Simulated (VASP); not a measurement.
# ScBi in VASP 6.6.1, single-point calculation

INCAR

```
ISIF = 2
LWAVE = .FALSE.
SIGMA = 0.02
LREAL = .FALSE.
NELM = 120
PREC = Accurate
EDIFF = 1E-7
ISMEAR = -1
IBRION = -1
ENCUT = 520
NBANDS = 20
LASPH = .TRUE.
ADDGRID = .TRUE.
NSW = 0
GGA = PS
LCHARG = .FALSE.
```

KPOINTS

```
KPOINTS created by Atomic Simulation Environment
0
Gamma
8 8 8
0 0 0
```

POSCAR

```
Sc Bi
 1.0000000000000000
    -0.0000000000000000    3.0069059378768852    3.0069059378768852
     3.0069059378768852   -0.0000000000000000    3.0069059378768852
     3.0069059378768852    3.0069059378768852   -0.0000000000000000
 Sc  Bi
   1   1
Cartesian
 -0.0000000000000000 -0.0000000000000000 -0.0000000000000000
  3.0069059378768848  3.0069059378768848  3.0069059378768848
```

The recommended PBE PAW datasets give the neutral cell 26 valence electrons.

Command

```
mpirun -np 1 vasp_std
```

OSZICAR

```
N       E                     dE             d eps       ncg     rms          rms(c)
DAV:   1     0.267107802414E+03    0.26711E+03   -0.13084E+04  1160   0.150E+03
DAV:   2     0.467495333135E+01   -0.26243E+03   -0.25906E+03  1160   0.454E+02
DAV:   3    -0.131409922309E+02   -0.17816E+02   -0.17453E+02  1348   0.133E+02
DAV:   4    -0.139713343153E+02   -0.83034E+00   -0.82205E+00  1560   0.300E+01
DAV:   5    -0.140104715195E+02   -0.39137E-01   -0.39135E-01  1696   0.661E+00    0.690E+00
DAV:   6    -0.123935515544E+02    0.16169E+01   -0.32606E+00  1564   0.200E+01    0.159E+00
DAV:   7    -0.123684169624E+02    0.25135E-01   -0.18013E-01  1500   0.411E+00    0.936E-01
DAV:   8    -0.123620288669E+02    0.63881E-02   -0.40048E-02  1420   0.257E+00    0.271E-01
DAV:   9    -0.123622680189E+02   -0.23915E-03   -0.97545E-03  1616   0.128E+00    0.183E-01
DAV:  10    -0.123614434062E+02    0.82461E-03   -0.35976E-03  1552   0.707E-01    0.512E-02
DAV:  11    -0.123614371505E+02    0.62557E-05   -0.27912E-04  1560   0.210E-01    0.182E-02
DAV:  12    -0.123614267840E+02    0.10367E-04   -0.21548E-05  1856   0.472E-02    0.108E-02
DAV:  13    -0.123614240141E+02    0.27699E-05   -0.79619E-06  1616   0.279E-02    0.208E-03
DAV:  14    -0.123614241236E+02   -0.10950E-06   -0.33856E-07  1236   0.433E-03    0.674E-04
DAV:  15    -0.123614240487E+02    0.74828E-07   -0.21228E-08   728   0.227E-03
   1 F= -.12361424E+02 E0= -.12360809E+02  d E =-.123096E-02
```

From OUTCAR

```
k-points           NKPTS =     29   k-points in BZ     NKDIM =     29   number of bands    NBANDS=     20

   NELECT =      26.0000    total number of electrons

   dimension x,y,z NGX =    32 NGY =   32 NGZ =   32
   dimension x,y,z NGXF=    64 NGYF=   64 NGZF=   64

  energy-cutoff  :      520.00
  volume of cell :       54.37
      direct lattice vectors                 reciprocal lattice vectors
     0.000000000  3.006905938  3.006905938    -0.166283885  0.166283885  0.166283885
     3.006905938  0.000000000  3.006905938     0.166283885 -0.166283885  0.166283885
     3.006905938  3.006905938  0.000000000     0.166283885  0.166283885 -0.166283885

 k-points in reciprocal lattice and weights: KPOINTS created by Atomic Simulation Env
   0.00000000  0.00000000  0.00000000       0.002
   0.12500000  0.00000000  0.00000000       0.016
   0.25000000  0.00000000  0.00000000       0.016
   0.37500000  0.00000000  0.00000000       0.016
   0.50000000  0.00000000  0.00000000       0.008
   0.12500000  0.12500000  0.00000000       0.012
   0.25000000  0.12500000  0.00000000       0.047
   0.37500000  0.12500000  0.00000000       0.047
   ...

 E-fermi :   6.0443

 k-point     1 :       0.0000    0.0000    0.0000
  band No.  band energies     occupation
      1     -43.9653      2.00000
      2     -22.6730      2.00000
      3     -22.6730      2.00000
      4     -22.6730      2.00000
      5     -16.0826      2.00000
      6     -16.0826      2.00000
      7     -16.0277      2.00000
      8     -16.0277      2.00000
      9     -16.0277      2.00000
     10      -5.6725      2.00000
     11       6.6947      0.00000
     12       6.6947      0.00000
     13       6.6947      0.00000
     14       7.0890      0.00000
     15       7.0890      0.00000
     16       7.2484      0.00000
     17       7.2484      0.00000
     18       7.2484      0.00000
     19       9.2460      0.00000
     20      12.8176      0.00000

 k-point     2 :       0.1250    0.0000    0.0000
  band No.  band energies     occupation
      1     -43.9650      2.00000
      2     -22.6780      2.00000
      3     -22.6748      2.00000
      4     -22.6748      2.00000
      5     -16.0786      2.00000
      6     -16.0786      2.00000
      7     -16.0264      2.00000
      8     -16.0253      2.00000
      9     -16.0253      2.00000
     10      -5.5275      2.00000
     11       5.3533      2.00000
     12       5.9936      1.85307
     13       5.9936      1.85307
     14       6.8687      0.00000
     15       6.8687      0.00000
     16       7.1792      0.00000
     17       8.4008      0.00000
     18       8.4008      0.00000
     19      10.5308      0.00000
     20      12.8592      0.00000

 k-point     3 :       0.2500    0.0000    0.0000
  band No.  band energies     occupation
      1     -43.9643      2.00000
      2     -22.6900      2.00000
      3     -22.6791      2.00000
      4     -22.6791      2.00000
      5     -16.0692      2.00000
      6     -16.0692      2.00000
      7     -16.0234      2.00000
      8     -16.0191      2.00000
      9     -16.0191      2.00000
     10      -5.1346      2.00000
     11       3.4422      2.00000
     12       5.1306      2.00000
     13       5.1306      2.00000
     14       7.1267      0.00000
     15       7.1267      0.00000
     16       7.2746      0.00000
     17       9.6104      0.00000
     18       9.6104      0.00000
     19      10.8352      0.00000
     20      13.6916      0.00000

 ...

  Total       -0.7363529     -0.7363529     -0.7363529     -0.0000000      0.0000000     -0.0000000
  in kB      -21.6973680    -21.6973680    -21.6973680     -0.0000000      0.0000000     -0.0000000
  external PRESSURE =     -21.6973680 kB  Pullay stress =       0.0000000 kB

 POSITION                                       TOTAL-FORCE (eV/Angst)
 -----------------------------------------------------------------------------------
      0.00000      0.00000      0.00000        -0.000000     -0.000000      0.000000
      3.00691      3.00691      3.00691         0.000000      0.000000      0.000000
 -----------------------------------------------------------------------------------
    total drift:                                0.000000     -0.000000      0.000000

  FREE ENERGIE OF THE ION-ELECTRON SYSTEM (eV)
  ---------------------------------------------------
  free  energy   TOTEN  =       -12.3614240487 eV

  energy  without entropy=      -12.3601930886  energy(sigma->0) =      -12.36080857
```

It converged. Results: gap between bands v and c on the k mesh -1.11 eV (bands overlap: a metal); least direct gap on the k mesh 0.39 eV; pressure -2.2 GPa. Band v is the last that the valence electrons fill when counted band by band, and c is the next.

On sound settings PBEsol gives a gap of -1.11 eV on its mesh and a pressure of -2.2 GPa for the intended cell.

The run took about 43 s on one core of a shared host (Intel Xeon Platinum 8488C) and held 0.27 GiB at most.
